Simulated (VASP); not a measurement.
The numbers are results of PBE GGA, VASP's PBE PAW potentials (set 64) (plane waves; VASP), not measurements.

VASP ran on this input.

### KPOINTS
```
Automatic mesh
0
G
6 4 1
0 0 0
```

POSCAR:
```
CdO(110) slab
1
    3.3818138864     0.0000000000     0.0000000000
    0.0000000000     4.7826068788     0.0000000000
    0.0000000000     0.0000000000    32.1727073895
Cd O
10 10
Direct
  0.0000000000   0.0000000000   0.2656584413
  0.5000000000   0.5000000000   0.3136104737
  0.0000000000   0.0000000000   0.3689098045
  0.5000000000   0.5000000000   0.4206844157
  0.0000000000   0.0000000000   0.4738722150
  0.5000000000   0.5000000000   0.5261277850
  0.0000000000   0.0000000000   0.5793155843
  0.5000000000   0.5000000000   0.6310901955
  0.0000000000   0.0000000000   0.6863895263
  0.5000000000   0.5000000000   0.7343415587
  0.5000000000   0.0000000000   0.3143606361
  0.0000000000   0.5000000000   0.2657856838
  0.5000000000   0.0000000000   0.4206444968
  0.0000000000   0.5000000000   0.3685873359
  0.5000000000   0.0000000000   0.5262085893
  0.0000000000   0.5000000000   0.4737914107
  0.5000000000   0.0000000000   0.6314126641
  0.0000000000   0.5000000000   0.5793555032
  0.5000000000   0.0000000000   0.7342143162
  0.0000000000   0.5000000000   0.6856393639
```

### INCAR
```
SYSTEM = CdO(110) slab
PREC = Normal
ENCUT = 450
EDIFF = 1E-6
NELM = 100
ALGO = Normal
LREAL = Auto
LASPH = .TRUE.
ISMEAR = 0
SIGMA = 0.05
GGA = PE
LMAXMIX = 4
LWAVE = .FALSE.
LCHARG = .FALSE.
NELMIN = 4
LDIPOL = .TRUE.
IDIPOL = 3
DIPOL = 0.5 0.5 0.5
LVHAR = .TRUE.
LORBIT = 11
```

POTCAR, in this order: Cd O (PBE.64 set). Program: vasp_std. Read from the step before: WAVECAR.

Output of the run:

File OSZICAR:
```
       N       E                     dE             d eps       ncg     rms          rms(c)
DAV:   1    -0.750164095916E+02   -0.75016E+02   -0.43431E-05  3240   0.366E-02    0.218E-02
DAV:   2    -0.750164069475E+02    0.26441E-05   -0.71458E-05  2956   0.480E-02    0.213E-02
DAV:   3    -0.750163989212E+02    0.80264E-05   -0.18092E-05  2560   0.232E-02    0.340E-03
DAV:   4    -0.750163990732E+02   -0.15202E-06   -0.36870E-06  2228   0.640E-03
   1 F= -.75016399E+02 E0= -.75013448E+02  d E =-.590308E-02
```

OUTCAR:
```
------------------------ aborting loop because EDIFF is reached ----------------------------------------
  FORCE on cell =-STRESS in cart. coord.  units (eV):
  Direction    XX          YY          ZZ          XY          YZ          ZX
  --------------------------------------------------------------------------------------
  Total        0.2480179    -10.2920121     -2.6522531      0.0000000      0.0000000      0.0000000
  in kB        0.7636452    -31.6890249     -8.1662664      0.0000000      0.0000000      0.0000000
  external PRESSURE =     -13.0305487 kB  Pullay stress =       0.0000000 kB
  volume of cell :      520.36
      direct lattice vectors                 reciprocal lattice vectors
     3.381813886  0.000000000  0.000000000     0.295699300  0.000000000  0.000000000
     0.000000000  4.782606879  0.000000000     0.000000000  0.209090989  0.000000000
     0.000000000  0.000000000 32.172707389     0.000000000  0.000000000  0.031082246
 POSITION                                       TOTAL-FORCE (eV/Angst)
 -----------------------------------------------------------------------------------
      0.00000      0.00000      8.54695         0.000000      0.000000     -0.002786
      1.69091      2.39130     10.08970         0.000000      0.000000     -0.011443
      0.00000      0.00000     11.86883         0.000000      0.000000     -0.007142
      1.69091      2.39130     13.53456         0.000000      0.000000     -0.014693
      0.00000      0.00000     15.24575         0.000000      0.000000     -0.020127
      1.69091      2.39130     16.92696         0.000000      0.000000      0.020127
      0.00000      0.00000     18.63815         0.000000      0.000000      0.014693
      1.69091      2.39130     20.30388         0.000000      0.000000      0.007142
      0.00000      0.00000     22.08301         0.000000      0.000000      0.011443
      1.69091      2.39130     23.62576         0.000000      0.000000      0.002786
      1.69091      0.00000     10.11383         0.000000      0.000000      0.019019
      0.00000      2.39130      8.55105         0.000000      0.000000      0.015126
      1.69091      0.00000     13.53327         0.000000      0.000000      0.020739
      0.00000      2.39130     11.85845         0.000000      0.000000      0.007764
      1.69091      0.00000     16.92955         0.000000      0.000000      0.019841
      0.00000      2.39130     15.24315         0.000000      0.000000     -0.019841
      1.69091      0.00000     20.31425         0.000000      0.000000     -0.007764
      0.00000      2.39130     18.63944         0.000000      0.000000     -0.020739
      1.69091      0.00000     23.62166         0.000000      0.000000     -0.015126
      0.00000      2.39130     22.05887         0.000000      0.000000     -0.019019
 -----------------------------------------------------------------------------------
    total drift:                                0.000000      0.000000      0.000000
  FREE ENERGIE OF THE ION-ELECTRON SYSTEM (eV)
  ---------------------------------------------------
  free  energy   TOTEN  =       -75.0163990732 eV

  energy  without entropy=      -75.0104959924  energy(sigma->0) =      -75.01344753

 total charge

# of ion       s       p       d       tot
------------------------------------------
    1        0.367   0.204   9.601  10.172
    2        0.342   0.251   9.638  10.231
    3        0.329   0.229   9.638  10.196
    4        0.330   0.235   9.640  10.205
    5        0.329   0.233   9.640  10.202
    6        0.329   0.233   9.640  10.202
    7        0.330   0.235   9.640  10.205
    8        0.329   0.229   9.638  10.196
    9        0.342   0.251   9.638  10.231
   10        0.367   0.204   9.601  10.172
   11        1.588   3.339   0.000   4.928
   12        1.586   3.282   0.000   4.868
   13        1.585   3.338   0.000   4.922
   14        1.585   3.327   0.000   4.913
   15        1.584   3.336   0.000   4.920
   16        1.584   3.336   0.000   4.920
   17        1.585   3.327   0.000   4.913
   18        1.585   3.338   0.000   4.922
   19        1.586   3.282   0.000   4.868
   20        1.588   3.339   0.000   4.928
--------------------------------------------------
tot         19.253  35.550  96.313 151.115
```
(Selected blocks of OUTCAR.)

At this cut-off the stress carries a Pulay error, which pulls relaxed volumes low.

The cell is a thin slab with vacuum, built from CdO (rock salt): (110) face.
